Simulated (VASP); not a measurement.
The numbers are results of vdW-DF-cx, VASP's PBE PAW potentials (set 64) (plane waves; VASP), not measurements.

A VASP calculation is set up with these files.

**INCAR**
```
AGGAC=0.0
ALGO=Normal
EDIFF=1E-6
EDIFFG=-0.01
ENCUT=520
GGA=CX
IBRION=2
ISIF=3
ISMEAR=0
LASPH=.TRUE.
LCHARG=.FALSE.
LMAXMIX=4
LREAL=.FALSE.
LUSE_VDW=.TRUE.
LWAVE=.FALSE.
NELM=100
NSW=60
PREC=Accurate
SIGMA=0.05
SYSTEM=SrTe
```

### POSCAR
```
SrTe
1
    0.0000000000     3.3300000000     3.3300000000
    3.3300000000     0.0000000000     3.3300000000
    3.3300000000     3.3300000000     0.0000000000
Sr Te
1 1
Direct
  0.0000000000   0.0000000000   0.0000000000
  0.5000000000   0.5000000000   0.5000000000
```

KPOINTS:
```
Automatic mesh
0
Gamma
6 6 6
0 0 0
```

POTCAR, in this order: Sr_sv Te (PBE.64 set). Program: vasp_std.

Output of the run:

**OUTCAR**
```
 ion  position               nearest neighbor table
   1  0.000  0.000  0.000-   2 3.33   2 3.33   2 3.33   2 3.33   2 3.33   2 3.33
   2  0.500  0.500  0.500-   1 3.33   1 3.33   1 3.33   1 3.33   1 3.33   1 3.33
  LATTYP: Found a face centered cubic cell.
 ALAT       =     6.6600000000
 Subroutine PRICEL returns:
 Original cell was already a primitive cell.
 Subroutine GETGRP returns: Found 48 space group operations
The static configuration has the point symmetry O_h .
The dynamic configuration has the point symmetry O_h .
 Subroutine INISYM returns: Found 48 space group operations
 Subroutine IBZKPT returns following result:
 Found     16 irreducible k-points:

 Following reciprocal coordinates:
            Coordinates               Weight
  0.000000  0.000000  0.000000      1.000000
  0.166667  0.000000  0.000000      8.000000
  0.333333  0.000000  0.000000      8.000000
  0.500000  0.000000  0.000000      4.000000
  0.166667  0.166667  0.000000      6.000000
  0.333333  0.166667  0.000000     24.000000
  0.500000  0.166667  0.000000     24.000000
 -0.333333  0.166667  0.000000     24.000000
 -0.166667  0.166667  0.000000     12.000000
...
```

**OSZICAR**
```
       N       E                     dE             d eps       ncg     rms          rms(c)
DAV:   1     0.787437469020E+02    0.78744E+02   -0.72379E+03   384   0.119E+03
DAV:   2     0.323318001697E+00   -0.78420E+02   -0.73674E+02   460   0.205E+02
DAV:   3    -0.431704239702E+01   -0.46404E+01   -0.45953E+01   540   0.461E+01
DAV:   4    -0.448244500166E+01   -0.16540E+00   -0.16528E+00   588   0.834E+00
DAV:   5    -0.448554117965E+01   -0.30962E-02   -0.30960E-02   512   0.102E+00    0.158E+01
DAV:   6    -0.438304748083E+01    0.10249E+00   -0.20388E-01   464   0.263E+00    0.940E+00
DAV:   7    -0.438949771925E+01   -0.64502E-02   -0.22514E-01   536   0.318E+00    0.909E-01
DAV:   8    -0.438928297451E+01    0.21474E-03   -0.25785E-02   464   0.836E-01    0.276E-01
DAV:   9    -0.438960123274E+01   -0.31826E-03   -0.93481E-04   496   0.229E-01    0.892E-02
DAV:  10    -0.438982704532E+01   -0.22581E-03   -0.18557E-04   448   0.105E-01    0.213E-02
DAV:  11    -0.438984811911E+01   -0.21074E-04   -0.22093E-05   508   0.342E-02    0.194E-02
DAV:  12    -0.438984907488E+01   -0.95576E-06   -0.24527E-06   480   0.988E-03
   1 F= -.43898491E+01 E0= -.43898491E+01  d E =-.438985E+01
       N       E                     dE             d eps       ncg     rms          rms(c)
DAV:   1    -0.440661572058E+01   -0.16768E-01   -0.37941E-01   448   0.466E+00    0.937E-01
DAV:   2    -0.439538545984E+01    0.11230E-01   -0.31008E-02   500   0.145E+00    0.471E-01
DAV:   3    -0.439093144756E+01    0.44540E-02   -0.93117E-03   660   0.639E-01    0.357E-01
DAV:   4    -0.439095457025E+01   -0.23123E-04   -0.91608E-04   696   0.187E-01    0.192E-01
DAV:   5    -0.439108066195E+01   -0.12609E-03   -0.84356E-04   644   0.159E-01    0.250E-02
DAV:   6    -0.439107847348E+01    0.21885E-05   -0.14638E-05   440   0.289E-02    0.174E-02
DAV:   7    -0.439107731557E+01    0.11579E-05   -0.40686E-06   604   0.109E-02    0.337E-03
DAV:   8    -0.439107735151E+01   -0.35940E-07   -0.10574E-07   276   0.322E-03
   2 F= -.43910774E+01 E0= -.43910774E+01  d E =-.122828E-02
       N       E                     dE             d eps       ncg     rms          rms(c)
DAV:   1    -0.439139588938E+01   -0.31857E-03   -0.70225E-03   448   0.636E-01    0.135E-01
DAV:   2    -0.439119147755E+01    0.20441E-03   -0.58547E-04   512   0.196E-01    0.663E-02
DAV:   3    -0.439111032911E+01    0.81148E-04   -0.15159E-04   660   0.817E-02    0.532E-02
DAV:   4    -0.439110709933E+01    0.32298E-05   -0.23249E-05   712   0.291E-02    0.291E-02
DAV:   5    -0.439110775073E+01   -0.65140E-06   -0.16667E-05   652   0.226E-02    0.419E-03
DAV:   6    -0.439110770855E+01    0.42176E-07   -0.24806E-07   252   0.405E-03
   3 F= -.43911077E+01 E0= -.43911077E+01  d E =-.125863E-02
```

**OUTCAR**
```
------------------------ aborting loop because EDIFF is reached ----------------------------------------
  FORCE on cell =-STRESS in cart. coord.  units (eV):
  Direction    XX          YY          ZZ          XY          YZ          ZX
  --------------------------------------------------------------------------------------
  Total       -0.0009719     -0.0009719     -0.0009719     -0.0000000      0.0000000      0.0000000
  in kB       -0.0213492     -0.0213492     -0.0213492     -0.0000000      0.0000000      0.0000000
  external PRESSURE =      -0.0213492 kB  Pullay stress =       0.0000000 kB
  volume of cell :       72.93
      direct lattice vectors                 reciprocal lattice vectors
    -0.000000000  3.316142858  3.316142858    -0.150777581  0.150777581  0.150777581
     3.316142858 -0.000000000  3.316142858     0.150777581 -0.150777581  0.150777581
     3.316142858  3.316142858  0.000000000     0.150777581  0.150777581 -0.150777581
 POSITION                                       TOTAL-FORCE (eV/Angst)
 -----------------------------------------------------------------------------------
      0.00000      0.00000      0.00000        -0.000000      0.000000     -0.000000
      3.31614      3.31614      3.31614         0.000000     -0.000000      0.000000
 -----------------------------------------------------------------------------------
    total drift:                                0.000000      0.000000      0.000000
  FREE ENERGIE OF THE ION-ELECTRON SYSTEM (eV)
  ---------------------------------------------------
  free  energy   TOTEN  =        -4.3911077086 eV

  energy  without entropy=       -4.3911077086  energy(sigma->0) =       -4.39110771

 reached required accuracy - stopping structural energy minimisation
```
(Selected blocks of OUTCAR.)

### CONTCAR
```
SrTe
   1.00000000000000
    -0.0000000000000000    3.3161428583301844    3.3161428583301844
     3.3161428583301844   -0.0000000000000000    3.3161428583301844
     3.3161428583301844    3.3161428583301844    0.0000000000000000
  Sr              Te
     1     1
Direct
     0.0000000000000000    0.0000000000000000    0.0000000000000000
     0.5000000000000000    0.5000000000000000    0.5000000000000000
```

The compound is SrTe in the rock salt structure. This run relaxes it. Symmetry was kept, so distortions that lower it aren't found.
